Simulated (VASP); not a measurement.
Method: PBE GGA, VASP's PBE PAW potentials (set 64) (plane waves; VASP).

VASP input:

**KPOINTS**
```
Regular mesh
0
Gamma
  13 13 13
```

POSCAR:
```
TaC
1
    0.0000000000     2.2300000000     2.2300000000
    2.2300000000     0.0000000000     2.2300000000
    2.2300000000     2.2300000000     0.0000000000
Ta C
1 1
Direct
  0.0000000000   0.0000000000   0.0000000000
  0.5000000000   0.5000000000   0.5000000000
```

**INCAR**
```
ISMEAR = -4
LASPH = T
EDIFF = 1E-6
PREC = Accurate
LMAXMIX = 6
ALGO = Normal   # blocked Davidson
GGA = PE
ENCUT = 520   # plane-wave cut-off (eV)
LREAL = F   # projection in real space or not
LWAVE = F
NELM = 100   # most electronic steps
LCHARG = F
ISIF = 2   # forces and stress, cell fixed
SYSTEM = TaC
```

POTCAR, in this order: Ta_pv C (PBE.64 set). Program: vasp_std.

The run wrote:

### OSZICAR
```
       N       E                     dE             d eps       ncg     rms          rms(c)
DAV:   1     0.793997622114E+02    0.79400E+02   -0.83058E+03  1848   0.133E+03
DAV:   2    -0.224530813331E+02   -0.10185E+03   -0.97849E+02  2098   0.323E+02
DAV:   3    -0.255672147875E+02   -0.31141E+01   -0.30595E+01  2347   0.507E+01
DAV:   4    -0.256121741503E+02   -0.44959E-01   -0.44746E-01  2132   0.575E+00
DAV:   5    -0.256130630354E+02   -0.88889E-03   -0.88798E-03  2396   0.592E-01    0.251E+01
DAV:   6    -0.222299902823E+02    0.33831E+01   -0.16205E+01  2013   0.319E+01    0.969E+00
DAV:   7    -0.221759991001E+02    0.53991E-01   -0.32776E-01  2040   0.521E+00    0.589E+00
DAV:   8    -0.221520827122E+02    0.23916E-01   -0.68051E-02  1991   0.251E+00    0.403E-01
DAV:   9    -0.221507909190E+02    0.12918E-02   -0.11461E-02  2094   0.698E-01    0.199E-01
DAV:  10    -0.221505441643E+02    0.24675E-03   -0.17126E-03  2081   0.383E-01    0.283E-02
DAV:  11    -0.221505348694E+02    0.92949E-05   -0.52159E-05  2164   0.813E-02    0.183E-02
DAV:  12    -0.221505323145E+02    0.25549E-05   -0.78490E-06  2127   0.292E-02    0.821E-03
DAV:  13    -0.221505320354E+02    0.27912E-06   -0.29669E-07   996   0.689E-03
   1 F= -.22150532E+02 E0= -.22150532E+02  d E =0.000000E+00
```

OUTCAR:
```
------------------------ aborting loop because EDIFF is reached ----------------------------------------
  FORCE on cell =-STRESS in cart. coord.  units (eV):
  Direction    XX          YY          ZZ          XY          YZ          ZX
  --------------------------------------------------------------------------------------
  Total        0.6276772      0.6276772      0.6276772      0.0000000     -0.0000000     -0.0000000
  in kB       45.3421733     45.3421733     45.3421733      0.0000000     -0.0000000     -0.0000000
  external PRESSURE =      45.3421733 kB  Pullay stress =       0.0000000 kB
  volume of cell :       22.18
      direct lattice vectors                 reciprocal lattice vectors
     0.000000000  2.230000000  2.230000000    -0.224215247  0.224215247  0.224215247
     2.230000000  0.000000000  2.230000000     0.224215247 -0.224215247  0.224215247
     2.230000000  2.230000000  0.000000000     0.224215247  0.224215247 -0.224215247
  FREE ENERGIE OF THE ION-ELECTRON SYSTEM (eV)
  ---------------------------------------------------
  free  energy   TOTEN  =       -22.1505320354 eV

  energy  without entropy=      -22.1505320354  energy(sigma->0) =      -22.15053204
```
(Selected blocks of OUTCAR.)

**OUTCAR**
```
 val. band max:        8.5887728590   @ k =   0.2308   0.0000   0.0000

 cond. band min:       8.3540318075   @ k =   0.0769   0.0000   0.0000


 Fermi energy:         8.4053336671

 k-point     1 :       0.0000    0.0000    0.0000
  band No.  band energies     occupation
      1     -26.7059      2.00000
      2     -26.7059      2.00000
      3     -26.7059      2.00000
      4      -6.4362      2.00000
      5       7.0397      2.00000
      6       7.0397      2.00000
      7       7.0397      2.00000
      8       7.8795      2.00000
      9       7.8795      1.98696
     10       7.8795      1.83424
     11       9.0186      0.00000

 k-point     2 :       0.0769    0.0000    0.0000
  band No.  band energies     occupation
      1     -26.7488      2.00000
      2     -26.7102      2.00000
      3     -26.7102      2.00000
      4      -6.2698      2.00000
      5       6.2131      2.00000
      6       6.6016      2.00000
      7       6.6016      2.00000
      8       7.5214      2.00000
      9       7.5214      1.95243
     10       8.3540      0.43781
     11      10.1458      0.00000

 k-point     3 :       0.1538    0.0000    0.0000
  band No.  band energies     occupation
      1     -26.8659      2.00000
      2     -26.7222      2.00000
      3     -26.7222      2.00000
      4      -5.7905      2.00000
      5       4.8841      2.00000
      6       5.4873      2.00000
      7       5.4873      2.00000
      8       7.8909      1.99862
      9       7.8909      1.31934
     10       8.8272      0.00003
     11      11.8578      0.00000

 k-point     4 :       0.2308    0.0000    0.0000
  band No.  band energies     occupation
      1     -27.0268      2.00000
      2     -26.7389      2.00000
      3     -26.7389      2.00000
      4      -5.0518      2.00000
      5       3.4825      2.00000
      6       4.4904      2.00000
      7       4.4904      2.00000
      8       8.5888      1.27445
      9       8.5888      0.07124
...
```

Unless said otherwise, spin-orbit coupling is left out, though it shifts the bands of the heavy elements here.

The compound is TaC in the rock salt structure. The cell was not relaxed at this level. The run is one of a series of settings (ISMEAR = -4, SIGMA removed against the base run), some of them coarse on purpose. The electron count is odd and the run is not spin-polarised, which forces a metal.
